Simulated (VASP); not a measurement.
OSZICAR of a VASP run on SiS2 (space group I-42d):

File OSZICAR:
```
...
RMM:   6    -0.172786581543E+01   -0.13851E-01   -0.42068E-03  4848   0.219E-01    0.105E-01
RMM:   7    -0.173275835883E+01   -0.48925E-02   -0.60909E-04  4864   0.861E-02    0.326E-02
RMM:   8    -0.173252080425E+01    0.23755E-03    0.11322E-04  4875   0.438E-02    0.205E-02
RMM:   9    -0.173292569072E+01   -0.40489E-03   -0.65142E-05  4759   0.201E-02    0.402E-03
RMM:  10    -0.173305335402E+01   -0.12766E-03   -0.25814E-05  4932   0.730E-03    0.197E-03
RMM:  11    -0.173302242173E+01    0.30932E-04    0.23391E-05  4926   0.229E-03    0.450E-04
RMM:  12    -0.173302578175E+01   -0.33600E-05    0.16632E-05  4956   0.904E-04    0.152E-04
RMM:  13    -0.173302512344E+01    0.65831E-06    0.28354E-06  4564   0.445E-04    0.857E-05
RMM:  14    -0.173302497635E+01    0.14709E-06    0.10759E-06  4449   0.406E-04    0.209E-05
RMM:  15    -0.173302526349E+01   -0.28714E-06    0.19854E-07  2773   0.337E-04    0.778E-06
 Linear response to external field, progress :
  Direction:   3
       N       E                     dE             d eps       ncg     rms          rms(c)
RMM:   1    -0.173473516119E+01   -0.17347E+01   -0.70850E+00  3344   0.601E+00
RMM:   2    -0.183411461768E+01   -0.99379E-01   -0.62098E-02  3192   0.128E+00    0.275E+00
RMM:   3    -0.167892736675E+01    0.15519E+00   -0.29236E-01  3237   0.228E+00    0.130E+00
RMM:   4    -0.172137295332E+01   -0.42446E-01   -0.15871E-01  3279   0.171E+00    0.423E-01
RMM:   5    -0.175862830051E+01   -0.37255E-01   -0.75597E-03  3258   0.525E-01    0.578E-02
RMM:   6    -0.176434379241E+01   -0.57155E-02   -0.51039E-04  3293   0.126E-01    0.271E-02
RMM:   7    -0.176612716106E+01   -0.17834E-02   -0.13785E-04  3329   0.530E-02    0.139E-02
RMM:   8    -0.176642940590E+01   -0.30224E-03   -0.57077E-05  3252   0.353E-02    0.781E-03
RMM:   9    -0.176654511050E+01   -0.11570E-03   -0.30078E-06  3139   0.122E-02    0.220E-03
RMM:  10    -0.176664976667E+01   -0.10466E-03   -0.20593E-06  3295   0.665E-03    0.128E-03
RMM:  11    -0.176662582025E+01    0.23946E-04   -0.12517E-06  3174   0.258E-03    0.319E-04
RMM:  12    -0.176662543891E+01    0.38134E-06   -0.74013E-07  3398   0.815E-04    0.166E-04
RMM:  13    -0.176662212601E+01    0.33129E-05   -0.13423E-06  3574   0.524E-04    0.396E-05
RMM:  14    -0.176662176434E+01    0.36168E-06    0.22016E-08  2463   0.294E-04    0.299E-05
RMM:  15    -0.176662213457E+01   -0.37023E-06   -0.26699E-07  1644   0.258E-04    0.972E-06
 Linear response DOF=           5
 Linear response progress:
  Degree of freedom:   1/  5
       N       E                     dE             d eps       ncg     rms          rms(c)
RMM:   1    -0.290855353337E-01   -0.29086E-01    0.12860E-02 12542   0.119E+00
RMM:   2    -0.220976769180E-01    0.69879E-02   -0.37033E-03  7518   0.383E-01    0.273E-01
RMM:   3    -0.218863572677E-01    0.21132E-03   -0.45313E-04  7954   0.104E-01    0.142E-01
RMM:   4    -0.218316289281E-01    0.54728E-04   -0.23228E-04  7982   0.732E-02    0.323E-02
RMM:   5    -0.218001283750E-01    0.31501E-04   -0.24495E-05  7915   0.251E-02    0.475E-03
RMM:   6    -0.217999926078E-01    0.13577E-06   -0.17018E-06  8041   0.589E-03    0.306E-03
RMM:   7    -0.218015574629E-01   -0.15649E-05   -0.11802E-07  7942   0.231E-03    0.821E-04
RMM:   8    -0.218003900880E-01    0.11674E-05   -0.15723E-07  8066   0.932E-04    0.272E-04
RMM:   9    -0.218004363456E-01   -0.46258E-07   -0.89139E-08  8033   0.379E-04    0.718E-05
RMM:  10    -0.218005951554E-01   -0.15881E-06   -0.12505E-07  8362   0.134E-04    0.325E-05
RMM:  11    -0.218005809156E-01    0.14240E-07    0.29311E-09  8104   0.642E-05    0.820E-06
RMM:  12    -0.218005717583E-01    0.91573E-08   -0.23768E-08  8622   0.305E-05    0.413E-06
 Linear response progress:
  Degree of freedom:   2/  5
       N       E                     dE             d eps       ncg     rms          rms(c)
RMM:   1    -0.257007999216E-01   -0.25701E-01    0.14114E-02  7352   0.110E+00
RMM:   2    -0.209459001489E-01    0.47549E-02   -0.31274E-03  4640   0.335E-01    0.239E-01
RMM:   3    -0.206700583798E-01    0.27584E-03   -0.34622E-04  4797   0.878E-02    0.127E-01
RMM:   4    -0.205147922533E-01    0.15527E-03   -0.22199E-04  4846   0.703E-02    0.256E-02
RMM:   5    -0.204785530829E-01    0.36239E-04   -0.19753E-05  4798   0.211E-02    0.570E-03
RMM:   6    -0.204745379986E-01    0.40151E-05   -0.12599E-06  4870   0.553E-03    0.289E-03
RMM:   7    -0.204766366974E-01   -0.20987E-05    0.15064E-07  4767   0.233E-03    0.622E-04
RMM:   8    -0.204757351607E-01    0.90154E-06    0.10770E-07  4899   0.871E-04    0.212E-04
RMM:   9    -0.204757907787E-01   -0.55618E-07    0.21394E-07  4883   0.353E-04    0.566E-05
RMM:  10    -0.204758708380E-01   -0.80059E-07    0.24691E-09  5047   0.106E-04    0.255E-05
RMM:  11    -0.204758737824E-01   -0.29444E-08   -0.71522E-08  4907   0.638E-05    0.976E-06
 Linear response progress:
  Degree of freedom:   3/  5
       N       E                     dE             d eps       ncg     rms          rms(c)
RMM:   1    -0.118337076675E+00   -0.11834E+00    0.20580E-02 10529   0.214E+00
RMM:   2    -0.114599136061E+00    0.37379E-02   -0.45976E-03  7244   0.382E-01    0.196E-01
RMM:   3    -0.114733225614E+00   -0.13409E-03   -0.12161E-03  7871   0.143E-01    0.948E-02
RMM:   4    -0.115001148775E+00   -0.26792E-03   -0.34577E-04  7982   0.742E-02    0.300E-02
RMM:   5    -0.114940885542E+00    0.60263E-04   -0.42322E-05  7768   0.285E-02    0.977E-03
RMM:   6    -0.115005068125E+00   -0.64183E-04   -0.67025E-06  8001   0.113E-02    0.522E-03
RMM:   7    -0.114992355426E+00    0.12713E-04   -0.62150E-07  8040   0.360E-03    0.940E-04
RMM:   8    -0.114988291423E+00    0.40640E-05   -0.28801E-07  8092   0.137E-03    0.449E-04
RMM:   9    -0.114992789313E+00   -0.44979E-05   -0.19065E-08  7964   0.812E-04    0.871E-05
RMM:  10    -0.114992990744E+00   -0.20143E-06    0.44197E-07  8234   0.239E-04    0.267E-05
RMM:  11    -0.114992967961E+00    0.22783E-07    0.31149E-07  8539   0.879E-05    0.122E-05
RMM:  12    -0.114992953171E+00    0.14790E-07    0.18190E-07  8357   0.604E-05    0.400E-06
RMM:  13    -0.114992945035E+00    0.81362E-08    0.81134E-08  8857   0.476E-05    0.160E-06
 Linear response progress:
  Degree of freedom:   4/  5
       N       E                     dE             d eps       ncg     rms          rms(c)
RMM:   1    -0.119441868627E+00   -0.11944E+00   -0.13869E-02  6238   0.210E+00
RMM:   2    -0.112460988455E+00    0.69809E-02   -0.52253E-03  4421   0.404E-01    0.195E-01
RMM:   3    -0.112633702089E+00   -0.17271E-03   -0.41570E-04  4789   0.955E-02    0.104E-01
RMM:   4    -0.112847943405E+00   -0.21424E-03   -0.21012E-04  4805   0.552E-02    0.188E-02
RMM:   5    -0.112799164688E+00    0.48779E-04   -0.13178E-05  4833   0.161E-02    0.822E-03
RMM:   6    -0.112797466231E+00    0.16985E-05   -0.11546E-06  4900   0.370E-03    0.441E-03
RMM:   7    -0.112809362112E+00   -0.11896E-04   -0.69988E-07  4839   0.189E-03    0.900E-04
RMM:   8    -0.112809125101E+00    0.23701E-06    0.19558E-07  4905   0.520E-04    0.425E-04
RMM:   9    -0.112809596626E+00   -0.47152E-06    0.55049E-08  4893   0.284E-04    0.108E-04
RMM:  10    -0.112809431027E+00    0.16560E-06   -0.10811E-07  5116   0.110E-04    0.293E-05
RMM:  11    -0.112809436975E+00   -0.59476E-08   -0.45331E-07  4916   0.814E-05    0.201E-05
RMM:  12    -0.112809427435E+00    0.95395E-08   -0.14774E-07  5345   0.523E-05    0.742E-06
RMM:  13    -0.112809450397E+00   -0.22962E-07   -0.11351E-07  5020   0.468E-05    0.242E-06
RMM:  14    -0.112809450107E+00    0.29077E-09   -0.61689E-08  4791   0.441E-05    0.991E-07
 Linear response progress:
  Degree of freedom:   5/  5
       N       E                     dE             d eps       ncg     rms          rms(c)
RMM:   1    -0.117718040177E+00   -0.11772E+00    0.51338E-03 10456   0.209E+00
RMM:   2    -0.114307562478E+00    0.34105E-02   -0.41265E-03  7165   0.362E-01    0.161E-01
RMM:   3    -0.114374907312E+00   -0.67345E-04   -0.75092E-04  7774   0.119E-01    0.799E-02
RMM:   4    -0.114569296738E+00   -0.19439E-03   -0.20930E-04  7905   0.629E-02    0.274E-02
RMM:   5    -0.114559254993E+00    0.10042E-04   -0.30910E-05  7765   0.240E-02    0.891E-03
RMM:   6    -0.114601075535E+00   -0.41821E-04   -0.29226E-06  8001   0.896E-03    0.460E-03
RMM:   7    -0.114594046591E+00    0.70289E-05   -0.44487E-07  8050   0.279E-03    0.925E-04
RMM:   8    -0.114590877932E+00    0.31687E-05   -0.38393E-07  8095   0.121E-03    0.344E-04
RMM:   9    -0.114593565994E+00   -0.26881E-05   -0.37497E-08  7988   0.643E-04    0.684E-05
RMM:  10    -0.114593800951E+00   -0.23496E-06    0.47201E-07  8300   0.221E-04    0.301E-05
RMM:  11    -0.114593642688E+00    0.15826E-06    0.44883E-07  8403   0.901E-05    0.103E-05
RMM:  12    -0.114593659594E+00   -0.16905E-07   -0.13248E-07  8320   0.596E-05    0.422E-06
RMM:  13    -0.114593649415E+00    0.10179E-07   -0.27716E-08  8912   0.444E-05    0.138E-06
RMM:  14    -0.114593651499E+00   -0.20838E-08   -0.10850E-07  8239   0.405E-05    0.811E-07
RMM:  15    -0.114593655230E+00   -0.37309E-08   -0.64124E-08  6758   0.392E-05    0.335E-07
 Linear response finished
```

Which electronic solver shows in the log?

The RMM lines shown are linear-response steps (IBRION = 8, LEPSILON = .TRUE.), not the ground-state solver. They don't point to ALGO = Fast or VeryFast: the INCAR had ALGO = Normal.

Did the linear response converge?

Yes, the run converged. The E column in these steps belongs to the response and isn't the crystal's total energy. The settings were EDIFF = 1E-8, NELM = 100 (PBEsol GGA, plane waves, VASP's PBE PAW potentials (set 64)).

The structure comes from a computed database's SiS2 entry (I-42d); how it stands against other phases isn't given here. It was relaxed first.
